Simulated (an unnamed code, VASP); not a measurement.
**AlBPHNF (F-AlN-H chair under honeycomb BP, AA) in two plane-wave programs**

One calculation is typed for both programs; each brings its own data sets. How far apart do they land? Of the first pair: The structure shown is the start of the unnamed-code relaxation below; VASP solves that cell, so the two are compared at the walk's first step.

Calculated with the unnamed code; plane waves, with VASP 6.6.1 beside it; PBE with D3(BJ).

### 1. Set-up

The cell holds 6 atoms: 1 H, 1 N, 1 Al, 1 F, 1 P and 1 B. Its edges and angles: a = 3.189 Å, b = 3.189 Å, c = 36.580 Å, α = 90.0°, β = 90.0°, γ = 120.0°. Vacuum lies along c. The height across the vacuum is the one that the program set for its solve, not the one typed.

### 2. The unnamed code: relaxation, PBE with D3(BJ)

The unnamed code runs on its default PAW (the set named soft_2) files.

The two programs are compared at the cell with which this relaxation starts, whose forces are those of its first step.

input.yaml reads:

```yaml
crystal:
  lattice:
    - [3.189, 0.0, 0.0]
    - [-1.5945, 2.7617550127, 0.0]
    - [0.0, 0.0, 24.39]
  atoms:
    - { symbol: H, position: [0.6666666667, 0.3333333333, 0.36900369] }
    - { symbol: "N", position: [0.6666666667, 0.3333333333, 0.4108241082] }
    - { symbol: Al, position: [0.3333333333, 0.6666666667, 0.4370643706] }
    - { symbol: F, position: [0.3333333333, 0.6666666667, 0.5100451005] }
    - { symbol: P, position: [0.6666666667, 0.3333333333, 0.63099631] }
    - { symbol: B, position: [0.3333333333, 0.6666666667, 0.63099631] }
  periodic: [true, true, false]
kpoints:
  mp_grid: { grid: [12, 12, 1] }
hamiltonian:
  xc: pbe
  dispersion: d3bj
scf:
  occupations: { method: fermi_dirac, width: 0.05 }
  convergence: { dr2_threshold: 1.0e-09 }
relax:
  f_tol: 0.004
  max_steps: 90
  cell: {}
output:
  write_potential: true
  write_density: true
  volumetric_format: npy
```

Command:

```
$ dft run input.yaml --threads 2 --pin off --max-ram 3072MiB --backend cpu --events-out ev --progress --plain --runs-dir out
```

Numbers of over 12 decimals in the logs are rounded to 6 here.

Output:

```text
Warning: crystal.periodic: the lattice vector that does not repeat stood 0.000° off the slab's normal, 24.390 Å along it as the deck builds it. The run solves the slab on a vector along the normal, 36.580 Å long, with every atom where it was (on the deck's vector they left 18.00 Å outside them, and the widest stretch free of ions among them is 2.95 Å). A fractional position that the run reports is one of the run's ce [...]
Warning: relax.cell: scf.convergence.dr2_threshold = 1e-9 eV is looser than the 2.23353798697e-10 eV advised for a relaxation that steers and ends on the stress (1e-10 eV for each atom of the cell: 6, times the square of relax.cell.stress_2d_tol = 0.05 N/m over 16.4 Å (the atoms' height at the walk's start and 5 Å past either face), 3.051e-2 GPa, over a crystal's default 0.05). What an SCF threshold leaves in a stress goes as its square root, and in the free energy as the threshold itself, and one threshold admits the most on a small cell: [figures from the program's tests cut] Set scf.convergence.dr2_threshold to 2.23353798697e-10 eV or tighter. [rest of the remark cut]
crystal.periodic: the lattice vector that does not repeat stood 0.000° off the slab's normal, 24.390 Å along it as the deck builds it. The run solves the slab on a vector along the normal, 36.580 Å long, with every atom where it was (on the deck's vector they left 18.00 Å outside them, and the widest stretch free of ions among them is 2.95 Å). A fractional position that the run reports is one of the run's cell, which [...]
Engine: dft, aarch64-unknown-linux-gnu
Pseudopotentials: kind: paw
Pseudopotential: H, paw, valence charge 1, recommended cutoff 420 eV (normal), H.paw
Pseudopotential: N, paw, valence charge 5, recommended cutoff 420 eV (normal), N.paw
Pseudopotential: Al, paw, valence charge 3, recommended cutoff 420 eV (normal), Al.paw
[...]
SCF iter   2: F=—  HF=-2661.614792 eV  |F-HF|=—  |Δ(HF+E_count)|=   2.34e-5  Δρ=2.59e-5  dr2=6.92e-6  ethr=2.44e-8  ⟨swp⟩=2.7  Hψ=651  notcnv=0
SCF iter   3: F=—  HF=-2661.614785 eV  |F-HF|=—  |Δ(HF+E_count)|=   6.68e-6  Δρ=5.45e-6  dr2=1.36e-7  ethr=2.44e-8  ⟨swp⟩=2.7  Hψ=542  notcnv=0
SCF iter   4: F=—  HF=-2661.614710 eV  |F-HF|=—  |Δ(HF+E_count)|=   7.51e-5  Δρ=4.92e-6  dr2=1.01e-7  ethr=5.65e-10  ⟨swp⟩=3.1  Hψ=740  notcnv=0
SCF iter   5: F=—  HF=-2661.614710 eV  |F-HF|=—  |Δ(HF+E_count)|=  9.96e-10  Δρ=2.19e-6  dr2=2.35e-8  ethr=4.20e-10  ⟨swp⟩=2.0  Hψ=568  notcnv=0
SCF iter   6: F=—  HF=-2661.614710 eV  |F-HF|=—  |Δ(HF+E_count)|=   1.41e-9  Δρ=5.31e-7  dr2=7.07e-9  ethr=9.81e-11  ⟨swp⟩=3.1  Hψ=675  notcnv=0
SCF iter   7: F=—  HF=-2661.614710 eV  |F-HF|=—  |Δ(HF+E_count)|=   5.45e-9  Δρ=2.04e-7  dr2=2.78e-9  ethr=2.95e-11  ⟨swp⟩=1.4  Hψ=369  notcnv=0
SCF iter   8: F=-2661.614710 eV  HF=-2661.614710 eV  |F-HF|=2.30e-10  |Δ(HF+E_count)|=  4.14e-10  Δρ=1.45e-7  dr2=1.28e-10  ethr=4.17e-12  ⟨swp⟩=8.0  Hψ=2218  notcnv=0
SCF 7 converged in 8 iterations: F = -2661.614710 eV  dr2 = 1.28e-10
relax step   7: F+E_penalty+E_count = -2661.61470979 eV  Δ(F+E_penalty+E_count) = -1.653e-5 eV  max|allowed force component| = 1.283e-3 eV/Å  Δτ_max = 0.0005 Å  P = -0.001 N/m  Ω = 320.758 Å³  energy of the carried Pulay correction = +8.180e-4 eV  fix = [c, alpha, beta]  reactions: c -0.000 N/m  (8 SCF iters, accepted)
Initial wavefunctions: pseudopotential atomic-orbital guess (no wavefunctions were taken with the density)
iter 1 solved again at ethr=6.29e-7 eV; its pass at ethr=3.10e-3 eV (dr2=1.51e-4 eV) is discarded
SCF iter   1: F=—  HF=-2661.613971 eV  |F-HF|=—  |Δ(HF+E_count)|=         —  Δρ=1.81e-5  dr2=2.25e-7  ethr=6.29e-7  ⟨swp⟩=5.2  Hψ=4754  notcnv=0
eigensolver tolerance schedule: the retry pair's looser diagonalisation over-reported the residual by 669.82 of it (diagonalisation noise at 0.16 of the residual, at the tolerance the schedule requests for it); recorded, not acted on — ethr = c·dr2/N_el stays at c = 1.0e-1
SCF iter   2: F=—  HF=-2661.613920 eV  |F-HF|=—  |Δ(HF+E_count)|=   5.13e-5  Δρ=1.99e-5  dr2=7.83e-7  ethr=9.37e-10  ⟨swp⟩=4.6  Hψ=948  notcnv=0
SCF iter   3: F=—  HF=-2661.613920 eV  |F-HF|=—  |Δ(HF+E_count)|=   1.85e-7  Δρ=4.59e-6  dr2=3.08e-8  ethr=9.37e-10  ⟨swp⟩=2.0  Hψ=545  notcnv=0
SCF iter   4: F=—  HF=-2661.613920 eV  |F-HF|=—  |Δ(HF+E_count)|=   1.65e-8  Δρ=2.01e-6  dr2=5.51e-9  ethr=1.28e-10  ⟨swp⟩=2.9  Hψ=615  notcnv=0
SCF iter   5: F=—  HF=-2661.613920 eV  |F-HF|=—  |Δ(HF+E_count)|=  4.58e-10  Δρ=7.27e-7  dr2=1.43e-9  ethr=2.30e-11  ⟨swp⟩=2.6  Hψ=594  notcnv=0
SCF iter   6: F=-2661.613920 eV  HF=-2661.613920 eV  |F-HF|=2.18e-11  |Δ(HF+E_count)|=  2.34e-10  Δρ=7.02e-8  dr2=5.25e-11  ethr=4.17e-12  ⟨swp⟩=13.8  Hψ=2832  notcnv=0
SCF 8 converged in 6 iterations: F = -2661.613920 eV  dr2 = 5.25e-11
relax step   8: F+E_penalty+E_count = -2661.61391963 eV  Δ(F+E_penalty+E_count) = +7.902e-4 eV  max|allowed force component| = 1.126e-3 eV/Å  Δτ_max = 0.0000 Å  P = -0.028 N/m  Ω = 320.758 Å³  fix = [c, alpha, beta]  reactions: c -0.000 N/m  stress off target by 2.78e-2 N/m on what of the cell is left free  SCF on the basis re-selected at this cell (its energy is not comparable with the rows above)  (6 SCF iters)
basis re-selected at this cell: Δ(F+E_penalty+E_count) = +7.902e-4 eV, ΔP = -0.027 N/m vs the last step (what re-selecting the basis moved, of the pressure what is left beyond the Pulay correction that the steps carried, after the strain that the cell walked since its last selection, with what the two solves' SCF thresholds leave and, on support functions, any second-order correction that the steps lacked; it is no m [...]
WARN: The output density's exchange-correlation potential varies sharply where the density is thin. Do not read a vacuum level from v_tot or v_xc, or from such a field of the output density. On a cell that repeats whose density bears no net charge and no dipole along the vacuum's axis use v_es (v_loc + v_h of the components); under efield.dipole_correction with no amplitude use v_es + v_field, which holds any externa [...]
SCF converged after 6 iterations
Free energy (F): -2661.613920 eV
Harris-Foulkes:  -2661.613920 eV  (|F-HF|=2.18e-11)
Internal energy: -2661.606953 eV  (E = F + TS)
E sigma→0 (E₀):  -2661.610436 eV
Entropy (-TS):   -0.006967 eV (-1.161 meV/atom)
Fermi energy:    -3.682449 eV
--- Per-component energies (eV) ---
  E_band       = -288.934212
  E_kinetic    = 497.454349
  E_local      = -39685.997492  (includes V_loc(G=0)·N_el)
  E_nonlocal   = 176.456790
  E_hartree    = 19570.918333
  E_xc         = -282.565878
  E_vxc        = -318.211211  (∫ρ·V_xc dr)
  E_paw        = -1444.433365  (= ΣΔE_a)
  E_vpaw       = -100.474406  (= ΣTr[D̂ρ^β])
  E_aug_tail   = 0.000906  (compensation charges beyond the density's cutoff)
  E_ewald      = 18507.235286
  E_disp       = -0.675883  (pairwise vdW)
  E_smearing   = -0.006967  (= −TS)
  E_closure    = -0.000000  (closes the sum)
  Σ components = -2661.613920   (vs F -2661.613920, Δ=0.00e0)
--- Forces (eV/Å), atoms counted from 1 ---
  atom   1  H     -0.00000000     0.00000000     0.00077329
  atom   2  N      0.00000000    -0.00000000    -0.00112289
  atom   3  Al     0.00000000     0.00000000    -0.00073726
  atom   4  F      0.00000000    -0.00000000     0.00110598
  atom   5  P      0.00000000     0.00000000     0.00005371
  atom   6  B      0.00000000     0.00000000    -0.00005670
  max |Σ_I F_I| component: 1.61e-5 eV/Å
--- 2D stress c σ (N/m, compression-positive) ---
       -0.027831       0.000000      -0.000000
        0.000000      -0.027831       0.000000
       -0.000000       0.000000      -0.000000
  P = ½ c Tr σ = -0.0278 N/m
--- Band table (eV; the first three rows and the last of 19) ---
  k-point 0: bands = ["-27.6530", "-22.0764", "-17.1458", "-12.9016", "-9.6168", "-8.0887", "-8.0887", "-7.6907", "-7.6907", "-7.4157", "-4.9625", "-4.9625", "-3.8797", "-2.1992", "-1.3560", "-0.3250", "0.2607", "0.9920"]
  k-point 1: bands = ["-27.6423", "-22.0241", "-17.0382", "-12.8556", "-9.6280", "-8.2865", "-8.1412", "-7.9180", "-7.7125", "-7.2969", "-5.4985", "-5.1719", "-3.6872", "-2.0085", "-1.1581", "-0.1585", "0.3646", "1.0663"]
  k-point 2: bands = ["-27.6128", "-21.8764", "-16.7181", "-12.7265", "-9.7253", "-8.9152", "-8.2834", "-8.2069", "-7.7681", "-6.9607", "-6.7678", "-5.6550", "-3.2235", "-1.5237", "-0.6372", "0.2392", "0.6271", "0.7956"]
  k-point 18: bands = ["-27.4700", "-21.0500", "-13.6211", "-11.7506", "-11.3134", "-11.1453", "-10.7187", "-9.7032", "-9.2643", "-8.6031", "-8.5547", "-3.2616", "-2.3482", "0.9884", "1.1058", "1.2905", "2.2248", "3.1601"]
  the weakly bound empty levels are not read free of the cell's end (no_gap_told)
--- Relaxed structure (7 steps of the walk, 7 accepted, 1 SCFs on fresh bases) ---
  F+E_penalty+E_count = -2661.61391963 eV   max|allowed force component| = 1.126e-3 eV/Å   (the final SCF, on the basis selected at the relaxed cell)
  cell:  # Å, volume = 320.7576 Å³
    - [3.182009, 0, 0]
    - [-1.591004, 2.755700, 0]
    - [0, 0, 36.580000]
  atoms:
    - { symbol: H, position: [0.666667, 0.333333, 0.245874] }
    - { symbol: N, position: [0.666667, 0.333333, 0.274024] }
    - { symbol: Al, position: [0.333333, 0.666667, 0.291050] }
    - { symbol: F, position: [0.333333, 0.666667, 0.336078] }
    - { symbol: P, position: [0.666667, 0.333333, 0.422815] }
    - { symbol: B, position: [0.333333, 0.666667, 0.423052] }
```

Wall time 2 min (2 threads of Arm Neoverse N1, shared host).

In the SCF lines HF is the Harris–Foulkes energy and dr2 the Hartree energy of the density residual, in eV; the loop may stop once dr2 is under the threshold and the program's other checks hold. Hψ counts applications of the Hamiltonian.

### 3. VASP: single point, PBE with D3(BJ), start cell, pair 1

The same cell, functional, mesh and smearing now go to VASP, with its own data sets.

Lines of VASP's logs that name or quote its potential files are left out.

INCAR reads:

```
SYSTEM = AlBPHNF
PREC = Accurate
ENCUT = 520
EDIFF = 1E-06
NELM = 120
ISMEAR = -1
SIGMA = 0.05
LREAL = .FALSE.
ALGO = Normal
GGA = PE
IVDW = 12
NBANDS = 18
LORBIT = 11
LWAVE = .FALSE.
LCHARG = .FALSE.
ISIF = 2
LDIPOL = .TRUE.
IDIPOL = 3
DIPOL = 0.5 0.5 0.332
LVHAR = .TRUE.
LASPH = .TRUE.
GGA_COMPAT = .FALSE.
NELMDL = -8
KPAR = 2
```

POSCAR reads:

```
AlBPHNF
1.0
    3.1890000000      0.0000000000      0.0000000000
   -1.5945000000      2.7617550000      0.0000000000
    0.0000000000      0.0000000000     36.5800000000
H N Al F P B
1 1 1 1 1 1
Direct
    0.6666666667      0.3333333333      0.2460360853
    0.6666666667      0.3333333333      0.2739201750
    0.3333333333      0.6666666667      0.2914160744
    0.3333333333      0.6666666667      0.3400765446
    0.6666666667      0.3333333333      0.4207217059
    0.3333333333      0.6666666667      0.4207217059
```

KPOINTS reads:

```
Automatic mesh
0
Gamma
12 12 1
0 0 0
```

PAW data sets: H, N, Al, F, P and B (PBE family, release 64).

Command:

```
$ mpirun -np 2 vasp_std
```

Output:

```text
[banner, memory and clock lines left out]
running    2 mpi-ranks, on    1 nodes
 distrk:  each k-point on    1 cores,    2 groups
 distr:  one band on    1 cores,    1 groups

 POSCAR found type information on POSCAR H N AlF P B
 POSCAR found :  6 types and       6 ions
 LDA part: xc-table for (Slater+PW92), standard interpolation
 POSCAR, INCAR and KPOINTS ok, starting setup
 FFT: planning ... GRIDC
 FFT: planning ... GRID_SOFT
 FFT: planning ... GRID
 WAVECAR not read
 entering main loop
       N       E                     dE             d eps       ncg     rms          rms(c)
DAV:   1     0.194960373946E+03    0.19496E+03   -0.86674E+03   748   0.951E+02
DAV:   2    -0.675751211673E+01   -0.20172E+03   -0.19349E+03  1030   0.214E+02
DAV:   3    -0.392754585718E+02   -0.32518E+02   -0.32411E+02   784   0.100E+02
DAV:   4    -0.400877599432E+02   -0.81230E+00   -0.81060E+00   980   0.196E+01
DAV:   5    -0.400993644274E+02   -0.11604E-01   -0.11599E-01   974   0.206E+00
DAV:   6    -0.400997016312E+02   -0.33720E-03   -0.33717E-03  1054   0.322E-01
DAV:   7    -0.400997054479E+02   -0.38167E-05   -0.38165E-05  1004   0.286E-02
DAV:   8    -0.400997055686E+02   -0.12073E-06   -0.12048E-06   982   0.441E-03    0.125E+01
DAV:   9    -0.359748537857E+02    0.41249E+01   -0.13870E+01   836   0.220E+01    0.576E+00
DAV:  10    -0.356941907754E+02    0.28066E+00   -0.66222E-01   966   0.540E+00    0.329E+00
DAV:  11    -0.356616707521E+02    0.32520E-01   -0.23280E-01   984   0.366E+00    0.108E+00
DAV:  12    -0.356157951100E+02    0.45876E-01   -0.16499E-01   938   0.318E+00    0.610E-01
DAV:  13    -0.355777260454E+02    0.38069E-01   -0.27769E-02   918   0.140E+00    0.304E-01
DAV:  14    -0.355684627686E+02    0.92633E-02   -0.10678E-02   922   0.818E-01    0.140E-01
[...]
DAV:  21    -0.355668510891E+02   -0.87290E-04   -0.19443E-05   894   0.114E-02    0.467E-03
DAV:  22    -0.355669212922E+02   -0.70203E-04   -0.11874E-05   746   0.111E-02    0.271E-03
DAV:  23    -0.355669732141E+02   -0.51922E-04   -0.66273E-06   730   0.811E-03    0.256E-03
DAV:  24    -0.355669885831E+02   -0.15369E-04   -0.84233E-07   748   0.618E-03    0.852E-04
DAV:  25    -0.355669998701E+02   -0.11287E-04   -0.54629E-07   662   0.347E-03    0.524E-04
DAV:  26    -0.355670037162E+02   -0.38461E-05   -0.11192E-07   644   0.155E-03    0.296E-04
DAV:  27    -0.355670062356E+02   -0.25194E-05   -0.11102E-07   632   0.908E-04    0.118E-04
DAV:  28    -0.355670070742E+02   -0.83861E-06   -0.23687E-08   588   0.496E-04
   1 F= -.36247429E+02 E0= -.36243653E+02  d E =-.755281E-02
```

(Part 1 of 2 ends here.)

[Lines on the potential files, build, host, timing and source positions are cut from VASP's logs without a mark.]

[Logs are printed without paths, hosts, clocks, repeated set-up lines and the standing remarks that a program may print on its own settings, such as how far it seeks lower states.]

[Hosts, paths, dates, database ids (printed as entryN), source tags and the programs' standing remarks are cut or masked in the printed files.]

[VASP runs that did not converge can be left out without a line of their own.]
